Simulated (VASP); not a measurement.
# LaMg2: accuracy against cost in the smearing and speed settings, part 3 of 5

A convergence test on LaMg2: the smearing and speed settings. The series runs use r2SCAN. The start is a cell from a database of measured crystal structures.

VASP 6.6.1; r2SCAN; plane waves and PAW (La, Mg).

Still holding for the runs below: The k-mesh is coarse for a metal.

So far. Step 11 (Smearing: ISMEAR = 1, SIGMA = 0.5): Against the run before the energy at zero width moves by +4.72 meV an atom and the pressure by +0.04 GPa, after 15 cycles in 68 s. The entropy term T·S comes to 8.22 meV an atom in size. Step 12 (Smearing: ISMEAR = -5): Against the first of the series the energy at zero width moves by +3.19 meV an atom and the pressure by -0.03 GPa, after 18 cycles in 75 s.

## Step 13: The smearing series as a table

This step: convergence of r2SCAN results with the smearing; plane waves and PAW (VASP 6.6.1).

Derived from the runs above.

One cell and one 5×5×5 mesh. Free energy against width, by row:

```csv
Gaussian width σ (eV),free energy less that at the narrowest width (meV/atom)
0.01,0
0.05,-0.35
0.1,-0.97
0.2,-5.13
0.5,-49.35
```

Differences are taken from the run with ISMEAR = 0, SIGMA = 0.01. Results of the series, by row:

```csv
setting,status,energy less the reference (meV/atom),pressure (GPa),SCF cycles,wall time (s)
"ISMEAR = 0, SIGMA = 0.01",converged,0,-0.4003,15,60
"ISMEAR = 0, SIGMA = 0.05",converged,-0.1747,-0.4004,15,63
"ISMEAR = 0, SIGMA = 0.1",converged,-0.0628,-0.3988,15,58
"ISMEAR = 0, SIGMA = 0.2",converged,1.474,-0.3681,16,59
"ISMEAR = 0, SIGMA = 0.5",converged,7.485,-0.01921,15,65
"ISMEAR = 1, SIGMA = 0.01",converged,0.01493,-0.4003,15,51
"ISMEAR = 1, SIGMA = 0.05",converged,-0.1077,-0.4,15,52
"ISMEAR = 1, SIGMA = 0.1",converged,-0.3814,-0.4028,15,54
"ISMEAR = 1, SIGMA = 0.2",converged,0.1848,-0.4276,15,60
"ISMEAR = 1, SIGMA = 0.5",converged,4.901,-0.3892,15,68
ISMEAR = -5,converged,3.189,-0.4344,18,75
```

## Step 14: Speed settings: KPAR = 1, NCORE = 1

This step: r2SCAN; plane waves and PAW (La, Mg) (VASP 6.6.1).

KPAR splits the ranks over k-points and NCORE shares a band among ranks; these and NSIM or LPLANE change the time, not the physics, while LREAL, PREC, ALGO and ISYM can move both.

File INCAR:

```
SYSTEM = LaMg2
PREC = Accurate
ENCUT = 400
EDIFF = 1E-06
NELM = 100
ISMEAR = -1
SIGMA = 0.05
LREAL = .FALSE.
ALGO = Normal
METAGGA = R2SCAN
LASPH = .TRUE.
NBANDS = 21
LORBIT = 11
LWAVE = .FALSE.
LCHARG = .FALSE.
KPAR = 1
NCORE = 1
ISIF = 2
```

File POSCAR:

```
LaMg2
1.0
    0.0000000000      4.4050000000      4.4050000000
    4.4050000000      0.0000000000      4.4050000000
    4.4050000000      4.4050000000      0.0000000000
La Mg
2 4
Direct
    0.7500000000      0.7500000000      0.7500000000
    0.5000000000      0.5000000000      0.5000000000
    0.1250000000      0.1250000000      0.1250000000
    0.6250000000      0.1250000000      0.1250000000
    0.1250000000      0.1250000000      0.6250000000
    0.1250000000      0.6250000000      0.1250000000
```

File KPOINTS:

```
Automatic mesh
0
Gamma
5 5 5
0 0 0
```

The projector-augmented-wave data sets are La and Mg (PBE family, release 64).

Launch:

```bash
> mpirun -np 8 vasp_std
```

Log:

```text
[banner, memory and clock lines left out]
running    8 mpi-ranks, on    1 nodes
 distrk:  each k-point on    8 cores,    1 groups
 distr:  one band on    1 cores,    8 groups

 POSCAR found type information on POSCAR LaMg
 POSCAR found :  2 types and       6 ions
 [... a notice as in an earlier step ...]

 [... a notice as in an earlier step ...]

 LDA part: xc-table for (None), standard interpolation
|                                                                             |
|           W    W    AA    RRRRR   N    N  II  N    N   GGGG   !!!           |
|           W    W   A  A   R    R  NN   N  II  NN   N  G    G  !!!           |
|           W    W  A    A  R    R  N N  N  II  N N  N  G       !!!           |
|           W WW W  AAAAAA  RRRRR   N  N N  II  N  N N  G  GGG   !            |
|           WW  WW  A    A  R   R   N   NN  II  N   NN  G    G                |
|           W    W  A    A  R    R  N    N  II  N    N   GGGG   !!!           |
|                                                                             |
|     The number of bands has been changed from the values supplied in        |
|     The orbitals not found in the WAVECAR file will be initialized with     |
|     random numbers, which is usually adequate. For correlated               |
|     calculations, however, you should redo the groundstate calculation.     |
|     I found NBANDS = 21. Now, NBANDS = 24.                                  |
|                                                                             |

 POSCAR, INCAR and KPOINTS ok, starting setup
 FFT: planning ... GRIDC
 FFT: planning ... GRID_SOFT
 FFT: planning ... GRID
 WAVECAR not read
 entering main loop
       N       E                     dE             d eps       ncg     rms          rms(c)
DAV:   1     0.233146796222E+03    0.23315E+03   -0.88537E+03   480   0.113E+03
DAV:   2    -0.260082764007E+02   -0.25916E+03   -0.25249E+03   728   0.265E+02
DAV:   3    -0.799179138975E+02   -0.53910E+02   -0.52653E+02   752   0.139E+02
DAV:   4    -0.838700138095E+02   -0.39521E+01   -0.36886E+01   960   0.342E+01
DAV:   5    -0.842536212465E+02   -0.38361E+00   -0.37243E+00   800   0.108E+01    0.433E+00
DAV:   6    -0.769388518592E+02    0.73148E+01   -0.73585E+00   872   0.106E+01    0.235E+00
DAV:   7    -0.770218521844E+02   -0.83000E-01   -0.84579E-01   912   0.489E+00    0.195E+00
DAV:   8    -0.770888258719E+02   -0.66974E-01   -0.10130E+00   784   0.576E+00    0.121E+00
DAV:   9    -0.770491718362E+02    0.39654E-01   -0.15723E-01   872   0.297E+00    0.482E-01
DAV:  10    -0.770411057576E+02    0.80661E-02   -0.97612E-02   792   0.147E+00    0.102E-01
DAV:  11    -0.770411274221E+02   -0.21664E-04   -0.59565E-03   880   0.555E-01    0.474E-02
DAV:  12    -0.770411946589E+02   -0.67237E-04   -0.63580E-04   816   0.154E-01    0.172E-02
DAV:  13    -0.770411904573E+02    0.42015E-05   -0.61594E-05   888   0.483E-02    0.127E-02
DAV:  14    -0.770411842043E+02    0.62531E-05   -0.28399E-05   824   0.277E-02    0.350E-03
DAV:  15    -0.770411828040E+02    0.14003E-05   -0.32432E-06   640   0.144E-02    0.132E-03
DAV:  16    -0.770411827150E+02    0.88990E-07   -0.34277E-07   480   0.103E-02
   1 F= -.77041183E+02 E0= -.77028359E+02  d E =-.256479E-01
```

Run time: 49 s. Hardware: 8 MPI ranks of Intel Xeon Platinum 8488C (Sapphire Rapids), shared host; peak memory 1.3 GiB; 6.4 min of CPU time.

From OUTCAR (step 14):

```text
   k-points           NKPTS =     10   k-points in BZ     NKDIM =     10   number of bands    NBANDS=     24

   NELECT =      30.0000    total number of electrons

 E-fermi :   4.6762

 k-point     1 :       0.0000    0.0000    0.0000
  band No.  band energies     occupation
    ...
     14       3.8394      2.00000
     15       3.8394      2.00000
     16       3.9818      2.00000
     17       3.9818      2.00000
     18       3.9818      2.00000
     19       6.1599      0.00000
     20       6.4991      0.00000
     21       6.4991      0.00000
     22       6.4991      0.00000
     23       6.4993      0.00000
    ...

  Total       -0.4189977     -0.4189977     -0.4189977      0.0000000     -0.0000000     -0.0000000
  in kB       -3.9269416     -3.9269416     -3.9269416      0.0000000     -0.0000000     -0.0000000
  external PRESSURE =      -3.9269416 kB  Pullay stress =       0.0000000 kB

 POSITION                                       TOTAL-FORCE (eV/Angst)
 -----------------------------------------------------------------------------------
      6.60750      6.60750      6.60750         0.000000      0.000000      0.000000
      4.40500      4.40500      4.40500        -0.000000     -0.000000     -0.000000
      1.10125      1.10125      1.10125        -0.000000     -0.000000     -0.000000
      1.10125      3.30375      3.30375        -0.000000     -0.000000     -0.000000
      3.30375      3.30375      1.10125        -0.000000     -0.000000     -0.000000
      3.30375      1.10125      3.30375        -0.000000     -0.000000     -0.000000
 -----------------------------------------------------------------------------------
    total drift:                               -0.000000     -0.000000     -0.000000

  FREE ENERGIE OF THE ION-ELECTRON SYSTEM (eV)
  ---------------------------------------------------
  free  energy   TOTEN  =       -77.0411827150 eV

  energy  without entropy=      -77.0155348154  energy(sigma->0) =      -77.02835877

[... 8 parts as in an earlier step ...]

[... 8 further parts left out ...]
```

Numbers from this step:

* SCF cycles: 16
* bands: 24
* free energy (TOTEN): -77.0412 eV
* energy at zero smearing: -77.0284 eV
* Fermi energy: 4.676 eV
* pressure: -0.3927 GPa

The series starts at -12.8381 eV an atom and -0.39 GPa, after 16 cycles in 49 s.

## Step 15: Speed settings: KPAR = 1, NCORE = 2

Edit INCAR of step 14 so:

```diff
@@ -16,3 +16,3 @@
 KPAR = 1
-NCORE = 1
+NCORE = 2
 ISIF = 2
```

POSCAR is that of step 14.

KPOINTS is that of step 14.

Launch:

```bash
> mpirun -np 8 vasp_std
```

Log:

```text
[banner, memory and clock lines left out]
running    8 mpi-ranks, on    1 nodes
[...]
[... a notice as in an earlier step ...]

 LDA part: xc-table for (None), standard interpolation
 [... a notice as in an earlier step ...]

 POSCAR, INCAR and KPOINTS ok, starting setup
[...]
entering main loop
       N       E                     dE             d eps       ncg     rms          rms(c)
DAV:   1     0.233146796223E+03    0.23315E+03   -0.88537E+03   480   0.113E+03
DAV:   2    -0.260082764006E+02   -0.25916E+03   -0.25249E+03   728   0.265E+02
DAV:   3    -0.799179138978E+02   -0.53910E+02   -0.52653E+02   752   0.139E+02
DAV:   4    -0.838700138097E+02   -0.39521E+01   -0.36886E+01   960   0.342E+01
[...]
DAV:  14    -0.770411842044E+02    0.62532E-05   -0.28399E-05   824   0.277E-02    0.350E-03
DAV:  15    -0.770411828036E+02    0.14008E-05   -0.32431E-06   640   0.144E-02    0.132E-03
DAV:  16    -0.770411827147E+02    0.88819E-07   -0.34278E-07   480   0.103E-02
   1 F= -.77041183E+02 E0= -.77028359E+02  d E =-.256479E-01
```

Elapsed: 43 s, on 8 MPI ranks; peak memory 1.3 GiB.

Parts of OUTCAR (step 15):

```text
  Total       -0.4189976     -0.4189976     -0.4189976      0.0000000     -0.0000000      0.0000000
  in kB       -3.9269414     -3.9269414     -3.9269414      0.0000000     -0.0000000      0.0000000
  external PRESSURE =      -3.9269414 kB  Pullay stress =       0.0000000 kB

 POSITION                                       TOTAL-FORCE (eV/Angst)
 -----------------------------------------------------------------------------------
      6.60750      6.60750      6.60750         0.000000     -0.000000      0.000000
      4.40500      4.40500      4.40500        -0.000000      0.000000     -0.000000
      1.10125      1.10125      1.10125        -0.000000      0.000000     -0.000000
      1.10125      3.30375      3.30375        -0.000000      0.000000     -0.000000
      3.30375      3.30375      1.10125        -0.000000      0.000000     -0.000000
      3.30375      1.10125      3.30375        -0.000000      0.000000     -0.000000
 -----------------------------------------------------------------------------------
    total drift:                               -0.000000     -0.000000     -0.000000

  FREE ENERGIE OF THE ION-ELECTRON SYSTEM (eV)
  ---------------------------------------------------
  free  energy   TOTEN  =       -77.0411827147 eV

  energy  without entropy=      -77.0155348152  energy(sigma->0) =      -77.02835876

[... 2 parts as in an earlier step ...]

[... 1 further part left out ...]
[key lines of the parts left out:]
E-fermi :   4.6762
```

Against the first of the series the energy stays within 0.01 meV an atom and the pressure within 0.01 GPa, after 16 cycles in 43 s.

## Step 16: Speed settings: KPAR = 1, NCORE = 8

Edit INCAR of step 15 so:

```diff
@@ -16,3 +16,3 @@
 KPAR = 1
-NCORE = 2
+NCORE = 8
 ISIF = 2
```

POSCAR is that of step 15.

KPOINTS is that of step 15.

Launch:

```bash
> mpirun -np 8 vasp_std
```

Log:

```text
[banner, memory and clock lines left out]
running    8 mpi-ranks, on    1 nodes
[...]
[... a notice as in an earlier step ...]

 [... a notice as in an earlier step ...]

 LDA part: xc-table for (None), standard interpolation
 POSCAR, INCAR and KPOINTS ok, starting setup
[...]
entering main loop
       N       E                     dE             d eps       ncg     rms          rms(c)
DAV:   1     0.232780485642E+03    0.23278E+03   -0.93206E+03   420   0.133E+03
DAV:   2    -0.259985640724E+02   -0.25878E+03   -0.25421E+03   700   0.301E+02
DAV:   3    -0.798000907808E+02   -0.53802E+02   -0.53004E+02   682   0.164E+02
DAV:   4    -0.837885273458E+02   -0.39884E+01   -0.38477E+01   840   0.431E+01
[...]
DAV:  13    -0.770411882382E+02   -0.76553E-05   -0.27634E-05   704   0.358E-02    0.830E-03
DAV:  14    -0.770411833407E+02    0.48975E-05   -0.25613E-05   672   0.254E-02    0.183E-03
DAV:  15    -0.770411824766E+02    0.86405E-06   -0.10749E-06   384   0.110E-02
   1 F= -.77041182E+02 E0= -.77028359E+02  d E =-.256478E-01
```

The job ended after 43 s (8 MPI ranks; peak memory 1.2 GiB).

OUTCAR, selected parts (step 16):

```text
  Total       -0.4203660     -0.4203660     -0.4203660      0.0000000      0.0000000      0.0000000
  in kB       -3.9397663     -3.9397663     -3.9397663      0.0000000      0.0000000      0.0000000
  external PRESSURE =      -3.9397663 kB  Pullay stress =       0.0000000 kB

 POSITION                                       TOTAL-FORCE (eV/Angst)
 -----------------------------------------------------------------------------------
      6.60750      6.60750      6.60750        -0.000000     -0.000000      0.000000
      4.40500      4.40500      4.40500         0.000000      0.000000     -0.000000
      1.10125      1.10125      1.10125        -0.000000     -0.000000      0.000000
      1.10125      3.30375      3.30375        -0.000000     -0.000000      0.000000
      3.30375      3.30375      1.10125        -0.000000     -0.000000      0.000000
      3.30375      1.10125      3.30375        -0.000000     -0.000000      0.000000
 -----------------------------------------------------------------------------------
    total drift:                               -0.000000     -0.000000     -0.000000

  FREE ENERGIE OF THE ION-ELECTRON SYSTEM (eV)
  ---------------------------------------------------
  free  energy   TOTEN  =       -77.0411824766 eV

  energy  without entropy=      -77.0155347087  energy(sigma->0) =      -77.02835859

[... 2 parts as in an earlier step ...]

[... 1 further part left out ...]
[key lines of the parts left out:]
E-fermi :   4.6761
```

Against the first of the series the energy stays within 0.01 meV an atom and the pressure within 0.01 GPa, after 15 cycles in 43 s.

## Step 17: Speed settings: KPAR = 2, NCORE = 1

Edit INCAR of step 16 so:

```diff
@@ -15,4 +15,4 @@
 LCHARG = .FALSE.
-KPAR = 1
-NCORE = 8
+KPAR = 2
+NCORE = 1
 ISIF = 2
```

POSCAR is that of step 16.

KPOINTS is that of step 16.

Launch:

```bash
> mpirun -np 8 vasp_std
```

Log:

```text
[banner, memory and clock lines left out]
running    8 mpi-ranks, on    1 nodes
[...]
[... a notice as in an earlier step ...]

 [... a notice as in an earlier step ...]

 LDA part: xc-table for (None), standard interpolation
 [... a notice as in an earlier step ...]

 POSCAR, INCAR and KPOINTS ok, starting setup
[...]
entering main loop
       N       E                     dE             d eps       ncg     rms          rms(c)
[... 2 cycles as in an earlier step ...]
DAV:   3    -0.799179138976E+02   -0.53910E+02   -0.52653E+02   752   0.139E+02
DAV:   4    -0.838700138092E+02   -0.39521E+01   -0.36886E+01   960   0.342E+01
DAV:   5    -0.842536212460E+02   -0.38361E+00   -0.37243E+00   800   0.108E+01    0.433E+00
[... 2 cycles as in an earlier step ...]
DAV:   8    -0.770888258716E+02   -0.66974E-01   -0.10130E+00   784   0.576E+00    0.121E+00
DAV:   9    -0.770491718366E+02    0.39654E-01   -0.15723E-01   872   0.297E+00    0.482E-01
DAV:  10    -0.770411057573E+02    0.80661E-02   -0.97612E-02   792   0.147E+00    0.102E-01
DAV:  11    -0.770411274216E+02   -0.21664E-04   -0.59565E-03   880   0.555E-01    0.474E-02
DAV:  12    -0.770411946588E+02   -0.67237E-04   -0.63580E-04   816   0.154E-01    0.172E-02
DAV:  13    -0.770411904578E+02    0.42009E-05   -0.61594E-05   888   0.483E-02    0.127E-02
DAV:  14    -0.770411842037E+02    0.62541E-05   -0.28399E-05   824   0.277E-02    0.350E-03
DAV:  15    -0.770411828035E+02    0.14002E-05   -0.32432E-06   640   0.144E-02    0.132E-03
DAV:  16    -0.770411827155E+02    0.87979E-07   -0.34278E-07   480   0.103E-02
   1 F= -.77041183E+02 E0= -.77028359E+02  d E =-.256479E-01
```

The job ended after 49 s (8 MPI ranks; peak memory 1.6 GiB; 6.4 min of CPU time).

Parts of OUTCAR (step 17):

```text
  Total       -0.4189977     -0.4189977     -0.4189977      0.0000000      0.0000000     -0.0000000
  in kB       -3.9269417     -3.9269417     -3.9269417      0.0000000      0.0000000     -0.0000000
  external PRESSURE =      -3.9269417 kB  Pullay stress =       0.0000000 kB

 POSITION                                       TOTAL-FORCE (eV/Angst)
 -----------------------------------------------------------------------------------
      6.60750      6.60750      6.60750         0.000000      0.000000      0.000000
      4.40500      4.40500      4.40500        -0.000000     -0.000000     -0.000000
      1.10125      1.10125      1.10125         0.000000      0.000000      0.000000
      1.10125      3.30375      3.30375         0.000000      0.000000      0.000000
      3.30375      3.30375      1.10125         0.000000      0.000000      0.000000
      3.30375      1.10125      3.30375         0.000000      0.000000      0.000000
 -----------------------------------------------------------------------------------
    total drift:                               -0.000000     -0.000000     -0.000000

  FREE ENERGIE OF THE ION-ELECTRON SYSTEM (eV)
  ---------------------------------------------------
  free  energy   TOTEN  =       -77.0411827155 eV

  energy  without entropy=      -77.0155348159  energy(sigma->0) =      -77.02835877

[... 2 parts as in an earlier step ...]

[... 1 further part left out ...]
[key lines of the parts left out:]
E-fermi :   4.6762
```

Against the first of the series the energy stays within 0.01 meV an atom and the pressure within 0.01 GPa, after 16 cycles in 49 s.

## Step 18: Speed settings: KPAR = 2, NCORE = 4

Edit INCAR of step 17 so:

```diff
@@ -16,3 +16,3 @@
 KPAR = 2
-NCORE = 1
+NCORE = 4
 ISIF = 2
```

POSCAR is that of step 17.

KPOINTS is that of step 17.

Launch:

```bash
> mpirun -np 8 vasp_std
```

Log:

```text
[banner, memory and clock lines left out]
running    8 mpi-ranks, on    1 nodes
[...]
[... a notice as in an earlier step ...]

 LDA part: xc-table for (None), standard interpolation
 POSCAR, INCAR and KPOINTS ok, starting setup
[...]
entering main loop
       N       E                     dE             d eps       ncg     rms          rms(c)
[... 1 cycle as in an earlier step ...]
DAV:   2    -0.259985640721E+02   -0.25878E+03   -0.25421E+03   700   0.301E+02
DAV:   3    -0.798000907807E+02   -0.53802E+02   -0.53004E+02   682   0.164E+02
DAV:   4    -0.837885273455E+02   -0.39884E+01   -0.38477E+01   840   0.431E+01
DAV:   5    -0.842470215178E+02   -0.45849E+00   -0.43211E+00   712   0.129E+01    0.432E+00
DAV:   6    -0.769370840682E+02    0.73099E+01   -0.77963E+00   768   0.122E+01    0.237E+00
DAV:   7    -0.770240212649E+02   -0.86937E-01   -0.88388E-01   832   0.563E+00    0.197E+00
[... 2 cycles as in an earlier step ...]
DAV:  10    -0.770410813504E+02    0.71777E-02   -0.87355E-02   704   0.156E+00    0.785E-02
[... 1 cycle as in an earlier step ...]
DAV:  12    -0.770411805827E+02    0.67304E-04   -0.62346E-04   760   0.146E-01    0.132E-02
DAV:  13    -0.770411882380E+02   -0.76553E-05   -0.27634E-05   704   0.358E-02    0.830E-03
DAV:  14    -0.770411833410E+02    0.48971E-05   -0.25613E-05   672   0.254E-02    0.183E-03
DAV:  15    -0.770411824767E+02    0.86432E-06   -0.10749E-06   384   0.110E-02
   1 F= -.77041182E+02 E0= -.77028359E+02  d E =-.256478E-01
```

The job ended after 41 s (8 MPI ranks; peak memory 1.5 GiB; 5.2 min of CPU time).

OUTCAR, selected parts (step 18):

```text
  Total       -0.4203660     -0.4203660     -0.4203660     -0.0000000     -0.0000000     -0.0000000
  in kB       -3.9397662     -3.9397662     -3.9397662     -0.0000000     -0.0000000     -0.0000000
  external PRESSURE =      -3.9397662 kB  Pullay stress =       0.0000000 kB

 POSITION                                       TOTAL-FORCE (eV/Angst)
 -----------------------------------------------------------------------------------
      6.60750      6.60750      6.60750         0.000000      0.000000      0.000000
      4.40500      4.40500      4.40500        -0.000000     -0.000000     -0.000000
      1.10125      1.10125      1.10125         0.000000     -0.000000     -0.000000
      1.10125      3.30375      3.30375         0.000000     -0.000000     -0.000000
      3.30375      3.30375      1.10125         0.000000     -0.000000     -0.000000
      3.30375      1.10125      3.30375         0.000000     -0.000000     -0.000000
 -----------------------------------------------------------------------------------
    total drift:                               -0.000000     -0.000000     -0.000000

  FREE ENERGIE OF THE ION-ELECTRON SYSTEM (eV)
  ---------------------------------------------------
  free  energy   TOTEN  =       -77.0411824767 eV

[... 3 parts as in an earlier step ...]

[... 1 further part left out ...]
[key lines of the parts left out:]
E-fermi :   4.6761
```

Against the first of the series the energy stays within 0.01 meV an atom and the pressure within 0.01 GPa, after 15 cycles in 41 s.

[end of part 3 of 5]

[Lines on the potential files, build, host, timing and source positions are cut from VASP's logs without a mark.]

[Logs are printed without paths, hosts, clocks, repeated set-up lines and the standing remarks that a program may print on its own settings, such as how far it seeks lower states.]

[Hosts, paths, dates, database ids (printed as entryN), source tags and the programs' standing remarks are cut or masked in the printed files.]

[A measured line is paired with the nearest computed mode of its activity, which favours agreement.]

[In band tables of VASP the shares of atoms and orbitals are scaled to a sum of 1 inside the atoms' spheres.]
